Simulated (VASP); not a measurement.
# KSnCl3 (Pm) in VASP: relaxation of cell and atoms with PBEsol

Aim: the relaxation of cell and atoms of KSnCl3 with PBEsol.

Everything below comes from runs of VASP 6.6.1. Logs are shortened: lines on timing, memory, paths and dates and some standing lists are left out, and cuts for length are marked.

### 1 The cell of the first run

The structure is monoclinic, space group Pm (No. 6). Conventional cell: a = 5.675 Å, b = 5.522 Å, c = 5.675 Å, α = 90.00°, β = 100.86°, γ = 90.00°. K (site symmetry m) has 7 Cl at 3.19 to 4.37 Å and 4 Sn at 4.22 to 4.48 Å within 4.5 Å. Within 3.4 Å of Sn (site symmetry m) lie 6 Cl at 2.56 to 3.23 Å. Cl (site symmetry m) has 2 Sn at 2.63 to 3.05 Å and 2 K at 3.27 Å and 1 Cl at 3.50 Å within 3.5 Å. Cl (site symmetry m) has 2 Sn at 2.56 to 3.23 Å and 2 K at 3.37 Å and 1 Cl at 3.50 Å within 3.5 Å. Within 4.4 Å of Cl (site symmetry m) lie 2 Sn at 2.77 Å and 3 K at 3.19 to 4.37 Å and 8 Cl at 3.72 to 4.22 Å.

### 2 Relaxation of cell and atoms, PBEsol

File INCAR:

```
SYSTEM = KSnCl3
PREC = Accurate ; ENCUT = 600
EDIFF = 1E-7 ; ISMEAR = 0
SIGMA = 0.01 ; LREAL = .False.
LASPH = .True. ; NELM = 80
ALGO = Normal ; ISIF = 3
LWAVE = .False. ; LCHARG = .False.
GGA = PS ; IBRION = 2
NSW = 100 ; EDIFFG = -0.002
KPAR = 4
```

File KPOINTS:

```
Automatic mesh
0
Gamma
  8 8 8
  0 0 0
```

File POSCAR:

```
KSnCl3
1.0
    5.5216490215      0.0000000000      0.0000000000
    0.0000000000      3.6149597598      4.3742812735
    0.0000000000     -3.6149597598      4.3742812735
K Sn Cl
1 1 3
Direct
    0.0000000000      0.1648724667      0.0939348277
    0.5000000000      0.4870213230      0.4991291736
    0.5000000000      0.4713429144      0.9652512005
    0.5000000000      0.9454079228      0.4006716325
    0.0000000000      0.4441102058      0.5326312465
```

Potentials or basis: VASP PAW PBE potentials, release 64 (K_sv, Sn_d, Cl).

The run is started by

```
> cat potpaw_PBE.64/K_sv/POTCAR potpaw_PBE.64/Sn_d/POTCAR potpaw_PBE.64/Cl/POTCAR > POTCAR
> mpirun -np 4 vasp_std > vasp.out
```

OUTCAR:

```text
SYSTEM = KSnCl3
   PREC = Accurate
   ENCUT = 600
   EDIFF = 1E-7
   ISMEAR = 0
   LREAL = .False.
   LASPH = .True.
   NELM = 80
   ISIF = 3
   GGA = PS
   IBRION = 2
   NSW = 100
   EDIFFG = -0.002

 ion  position               nearest neighbor table
   1  0.000  0.165  0.094-   5 3.19
   2  0.500  0.487  0.499-   4 2.56   3 2.63   5 2.77   5 2.77   3 3.05
   3  0.500  0.471  0.965-   2 2.63   2 3.05
   4  0.500  0.945  0.401-   2 2.56
   5  0.000  0.444  0.533-   2 2.77   2 2.77   1 3.19

  LATTYP: Found a base centered orthorhombic cell.
 ALAT       =     7.2299195196
 B/A-ratio  =     1.2100497832
 C/A-ratio  =     0.7637220589

  Lattice vectors:

 A1 = (   0.0000000000,   3.6149597598,  -4.3742812735)
 A2 = (   0.0000000000,   3.6149597598,   4.3742812735)
 A3 = (   5.5216490215,   0.0000000000,   0.0000000000)

Analysis of symmetry for initial positions (statically):
=====================================================================
 Subroutine PRICEL returns:
 Original cell was already a primitive cell.

 Routine SETGRP: Setting up the symmetry group for a
 base centered orthorhombic supercell.

 Subroutine GETGRP returns: Found  2 space group operations
 (whereof  2 operations were pure point group operations)
 out of a pool of  8 trial point group operations.

The static configuration has the point symmetry C_1h.

Analysis of symmetry for dynamics (positions and initial velocities):
=====================================================================
 Subroutine PRICEL returns:
 Original cell was already a primitive cell.

 Routine SETGRP: Setting up the symmetry group for a
 base centered orthorhombic supercell.

 Subroutine GETGRP returns: Found  2 space group operations
 (whereof  2 operations were pure point group operations)
 out of a pool of  8 trial point group operations.

The dynamic configuration has the point symmetry C_1h.

 Subroutine INISYM returns: Found  2 space group operations
 (whereof  2 operations are pure point group operations),
 and found     1 'primitive' translations

----------------------------------------------------------------------------------------

                                     Primitive cell

  volume of cell :     174.6260

  direct lattice vectors                    reciprocal lattice vectors
     5.521649022  0.000000000  0.000000000     0.181105318  0.000000000  0.000000000
     0.000000000  3.614959760  4.374281274     0.000000000  0.138314126  0.114304492
     0.000000000 -3.614959760  4.374281274     0.000000000 -0.138314126  0.114304492

  length of vectors
     5.521649022  5.674704461  5.674704461     0.181105318  0.179433315  0.179433315

  position of ions in fractional coordinates (direct lattice)
     0.000000000  0.164872467  0.093934828
     0.500000000  0.487021323  0.499129174
     0.500000000  0.471342914  0.965251200
     0.500000000  0.945407923  0.400671632
     0.000000000  0.444110206  0.532631247

  ion indices of the primitive-cell ions
   primitive index   ion index
                 1           1
                 2           2
                 3           3
                 4           4
                 5           5

----------------------------------------------------------------------------------------

 KPOINTS: Automatic mesh

Automatic generation of k-mesh.
 Grid dimensions read from file:
 generate k-points for:    8    8    8

 Generating k-lattice:

  Cartesian coordinates                     Fractional coordinates (reciprocal lattice)
     0.022638165  0.000000000  0.000000000     0.125000000  0.000000000  0.000000000
     0.000000000  0.017289266  0.014288062     0.000000000  0.125000000  0.000000000
     0.000000000 -0.017289266  0.014288062     0.000000000  0.000000000  0.125000000

  Length of vectors
     0.022638165  0.022429164  0.022429164

  Shift w.r.t. Gamma in fractional coordinates (k-lattice)
     0.000000000  0.000000000  0.000000000

 Subroutine IBZKPT returns following result:
 ===========================================

 Found    170 irreducible k-points:

 Following reciprocal coordinates:
            Coordinates               Weight
  0.000000  0.000000  0.000000      1.000000
  0.125000  0.000000  0.000000      2.000000
  0.250000  0.000000  0.000000      2.000000
  0.375000  0.000000  0.000000      2.000000
  0.500000  0.000000  0.000000      1.000000
  0.000000  0.125000  0.000000      2.000000
[... 16 lines left out ...]
 -0.375000 -0.000000 -0.250000      4.000000
  0.500000  0.250000  0.000000      2.000000
 [... further k-points ...]
   k-points           NKPTS =    170   k-points in BZ     NKDIM =    170   number of bands    NBANDS=     26
   number of dos      NEDOS =    301   number of ions     NIONS =      5
   total plane-waves  NPLWV = 110592
   dimension x,y,z NGX =    48 NGY =   48 NGZ =   48
   dimension x,y,z NGXF=    96 NGYF=   96 NGZF=   96
   ions per type =               1   1   3
   NGX,Y,Z   is equivalent  to a cutoff of  14.45, 14.06, 14.06 a.u.
   NGXF,Y,Z  is equivalent  to a cutoff of  28.90, 28.12, 28.12 a.u.
 SYSTEM =  KSnCl3
   PREC   = accura    normal or accurate (medium, high low for compatibility)
   ISTART =      0    job   : 0-new  1-cont  2-samecut
   ICHARG =      2    charge: 1-file 2-atom 10-const
   ISPIN  =      1    spin polarized calculation?
   LNONCOLLINEAR =      F non collinear calculations
   LSORBIT =      F    spin-orbit coupling
   LASPH  =      T    aspherical Exc in radial PAW
   ENCUT  =  600.0 eV  44.10 Ry    6.64 a.u.  11.03 11.33 11.33*2*pi/ulx,y,z
   NELM   =     80;   NELMIN=  2; NELMDL= -5     # of ELM steps
   EDIFF  = 0.1E-06   stopping-criterion for ELM
   LREAL  =      F    real-space projection
   EDIFFG = -.2E-02   stopping-criterion for IOM
   NSW    =    100    number of steps for IOM
   IBRION =      2    ionic relax: 0-MD 1-quasi-New 2-CG
   NFREE  =      1    steps in history (QN), initial steepest desc. (CG)
   ISIF   =      3    stress and relaxation
   ISYM   =      2    0-nonsym 1-usesym 2-fastsym
   POTIM  = 0.5000    time-step for ionic-motion
   TEBEG  =    0.0;   TEEND  =   0.0 temperature during run
   PSTRESS=    0.0 pullay stress
   NELECT =      44.0000    total number of electrons
   NUPDOWN=      -1.0000    fix difference up-down
   EMIN   =  10.00;   EMAX   =-10.00  energy-range for DOS
   EFERMI =   0.00;   METHOD = LEGACY
   ISMEAR =     0;   SIGMA  =   0.01  broadening in eV -4-tet -1-fermi 0-gaus
   EFERMI_NEDOS =   21; number of points for ismear=-14 and -15
   IALGO  =     38    algorithm
   IMIX   =      4    mixing-type and parameters
     AMIX     =   0.40;   BMIX     =  1.00
     AMIX_MAG =   1.60;   BMIX_MAG =  1.00
  volume/ion in A,a.u.               =      34.93       235.69
  Fermi-wavevector in a.u.,A,eV,Ry     =   1.034005  1.953987 14.546898  1.069167
  Thomas-Fermi vector in A             =   2.168279
   LORBIT       =      0    0 simple, 1 ext, 2 COOP (PROOUT), +10 PAW based schemes
   GGA     = PS    functional components
   LHFCALC =     F    Hartree Fock is set to
   AEXX    =    0.0000 exact exchange contribution
   IVDW    =     0    specifies the selected vdW correction
   LEPSILON=     F    determine dielectric tensor
   LRPA    =     F    only Hartree local field effects (RPA)
 conjugate gradient relaxation of ions
 non-spin polarized calculation
 Gauss-broadening in eV      SIGMA  =   0.01
  energy-cutoff  :      600.00
  volume of cell :      174.63
 maximum number of plane-waves:      5860
 NGX is ok and might be reduce to    48
   NGX = 23   NGY = 23   NGZ = 23

--------------------------------------- Ionic step        1  -------------------------------------------

 number of electron      43.9999997 magnetization

 Free energy of the ion-electron system (eV)
  ---------------------------------------------------
  ext. energy  EPLUGINS =         0.00000000
  ---------------------------------------------------
  free energy    TOTEN  =       -18.13649169 eV

  energy without entropy =      -18.13649169  energy(sigma->0) =      -18.13649169

------------------------ aborting loop because EDIFF is reached ----------------------------------------

  FORCE on cell =-STRESS in cart. coord.  units (eV):
  Direction    XX          YY          ZZ          XY          YZ          ZX
  --------------------------------------------------------------------------------------
  -------------------------------------------------------------------------------------
  Total       -0.0696594     -0.0863663     -0.0822875      0.0000000      0.1144521      0.0000000
  in kB       -0.6391182     -0.7924028     -0.7549797      0.0000000      1.0500875      0.0000000
  external PRESSURE =      -0.7288336 kB  Pullay stress =       0.0000000 kB
[... 98 lines left out ...]
  FREE ENERGIE OF THE ION-ELECTRON SYSTEM (eV)
  ---------------------------------------------------
  free  energy   TOTEN  =       -18.1370882139 eV

  energy  without entropy=      -18.1370882139  energy(sigma->0) =      -18.13708821

[... ionic steps 4 to 49 ...]

--------------------------------------- Ionic step       50  -------------------------------------------

 number of electron      44.0000001 magnetization

------------------------ aborting loop because EDIFF is reached ----------------------------------------

  FORCE on cell =-STRESS in cart. coord.  units (eV):
  Direction    XX          YY          ZZ          XY          YZ          ZX
  --------------------------------------------------------------------------------------
  -------------------------------------------------------------------------------------
  Total        0.0020950     -0.0044791     -0.0053260      0.0000000     -0.0034647      0.0000000
  in kB        0.0193048     -0.0412729     -0.0490769      0.0000000     -0.0319263      0.0000000
  external PRESSURE =      -0.0236817 kB  Pullay stress =       0.0000000 kB
[... 63 lines left out ...]
  energy  without entropy=      -18.1402389719  energy(sigma->0) =      -18.14023897

--------------------------------------- Ionic step       52  -------------------------------------------

 number of electron      44.0000000 magnetization

 Free energy of the ion-electron system (eV)
  ---------------------------------------------------
  ext. energy  EPLUGINS =         0.00000000
  ---------------------------------------------------
  free energy    TOTEN  =       -18.14024010 eV

  energy without entropy =      -18.14024010  energy(sigma->0) =      -18.14024010

 E-fermi :   1.5296     XC(G=0):  -7.3464

 val. band max:        1.4127042793   @ k =   0.5000   0.5000   0.5000
 cond. band min:       2.8110601938   @ k =   0.5000   0.5000   0.5000
 fundamental gap:      1.3983559146
 Fermi energy:         1.5296318962

 k-point     1 :       0.0000    0.0000    0.0000
  band No.  band energies     occupation
      1     -28.7742      2.00000
      2     -20.1592      2.00000
      3     -20.1352      2.00000
      4     -20.1172      2.00000
      5     -20.0933      2.00000
      6     -20.0796      2.00000
[... 685 lines left out ...]
     25       5.8052      0.00000
     26       5.8785      0.00000

 [... further k-points ...]

------------------------ aborting loop because EDIFF is reached ----------------------------------------

  FORCE on cell =-STRESS in cart. coord.  units (eV):
  Direction    XX          YY          ZZ          XY          YZ          ZX
  --------------------------------------------------------------------------------------
  -------------------------------------------------------------------------------------
  Total        0.0013799      0.0008431      0.0031042      0.0000000     -0.0020109      0.0000000
  in kB        0.0127153      0.0077686      0.0286035      0.0000000     -0.0185293      0.0000000
  external PRESSURE =       0.0163625 kB  Pullay stress =       0.0000000 kB
[... 20 lines left out ...]
  FREE ENERGIE OF THE ION-ELECTRON SYSTEM (eV)
  ---------------------------------------------------
  free  energy   TOTEN  =       -18.1402401015 eV

  energy  without entropy=      -18.1402401015  energy(sigma->0) =      -18.14024010

 reached required accuracy - stopping structural energy minimisation
```

Run time: 1.9 h. Hardware: 4 MPI ranks of Intel Xeon Platinum 8259CL at 2.50GHz (Skylake/Cascade Lake), shared host; peak memory 1.1 GiB.

Results:

| Item | Value |
| --- | --- |
| Free energy | -18.1402 eV |
| Relaxed volume | 34.77 Å³/atom |
| Relaxed cell | a = 5.530 Å, b = 5.712 Å, c = 5.641 Å, α = 77.34°, β = 90.00°, γ = 90.00° |
| Space group after relaxing (to 0.1 Å) | Pm (No. 6) |
| Energy gained by relaxing | 0.7 meV/atom |
| Ionic steps | 52 |
| Pressure after relaxing | 0.0 GPa |
| Band gap on the k mesh | 1.40 eV |

Step by step:
| step | energy change (eV) | largest force (eV/Å) | pressure (GPa) | volume (Å³) |
| --- | --- | --- | --- | --- |
| 1 | 0.0000 | 0.0417 | -0.07 | 174.63 |
| 3 | -0.0006 | 0.0351 | 0.05 | 173.82 |
| 5 | -0.0014 | 0.0353 | -0.03 | 174.32 |
| 7 | -0.0020 | 0.0156 | 0.00 | 174.19 |
| 9 | -0.0021 | 0.0317 | 0.01 | 174.14 |
| 11 | -0.0025 | 0.0254 | -0.02 | 174.26 |
| 13 | -0.0026 | 0.0152 | 0.02 | 173.95 |
| 15 | -0.0029 | 0.0193 | -0.06 | 174.33 |
| 17 | -0.0030 | 0.0159 | -0.03 | 174.14 |
| 19 | -0.0032 | 0.0196 | 0.02 | 173.73 |
| 21 | -0.0033 | 0.0198 | -0.01 | 173.72 |
| 23 | -0.0034 | 0.0187 | 0.00 | 173.55 |
| 25 | -0.0035 | 0.0095 | 0.00 | 173.36 |
| 27 | -0.0035 | 0.0086 | -0.01 | 173.39 |
| 29 | -0.0036 | 0.0075 | 0.00 | 173.33 |
| 31 | -0.0036 | 0.0066 | 0.02 | 173.23 |
| 33 | -0.0036 | 0.0065 | 0.01 | 173.30 |
| 35 | -0.0037 | 0.0091 | -0.01 | 173.64 |
| 37 | -0.0037 | 0.0060 | 0.00 | 173.57 |
| 39 | -0.0037 | 0.0042 | 0.00 | 173.63 |
| 41 | -0.0037 | 0.0057 | 0.01 | 173.69 |
| 43 | -0.0037 | 0.0026 | 0.00 | 173.80 |
| 45 | -0.0037 | 0.0020 | 0.00 | 173.79 |
| 47 | -0.0037 | 0.0021 | 0.00 | 173.82 |
| 49 | -0.0037 | 0.0065 | -0.01 | 173.91 |
| 51 | -0.0037 | 0.0024 | 0.00 | 173.87 |
| 52 | -0.0037 | 0.0018 | 0.00 | 173.87 |

Final structure:
```xyz
5
Lattice="5.5303 0.0000 0.0000 0.0000 3.5748 4.4553 0.0000 -3.5195 4.4085" Properties=species:S:1:pos:R:3 pbc="T T T"
K     0.0000    0.2208    1.1847
Sn    2.7652   -0.0460    4.3701
Cl    2.7652   -1.6836    6.4364
Cl    2.7652    1.9909    5.8846
Cl    0.0000   -0.2688    4.3038
```

Levels at points of the mesh, in eV from the valence-band top:
```
           k point  band 20  band 21  band 22  band 23  band 24  band 25
(0.00, 0.00, 0.00)    -3.07    -3.05    -2.47     2.84     4.09     4.93
(0.50, 0.00, 0.00)    -3.02    -2.64    -1.57     2.18     3.43     4.14
(0.00, 0.50, 0.00)    -3.05    -2.96    -2.10     2.73     4.38     4.60
(0.00, 0.00, 0.50)    -3.10    -2.96    -1.69     2.12     3.87     4.55
(0.50, 0.50, 0.00)    -3.02    -2.85    -0.85     1.86     2.26     4.33
(0.50, 0.00, 0.50)    -3.04    -2.79    -0.64     1.74     1.74     3.54
(0.00, 0.50, 0.50)    -3.23    -2.42    -1.16     2.10     2.33     4.23
(0.50, 0.50, 0.50)    -2.78    -2.46     0.00     1.40     1.64     1.79
```

Caveat: the PAW data sets were made with another functional, which shifts forces and pressure a little; spin-orbit coupling is left out, which moves the levels of the heavy elements. A k mesh can miss the band edges.
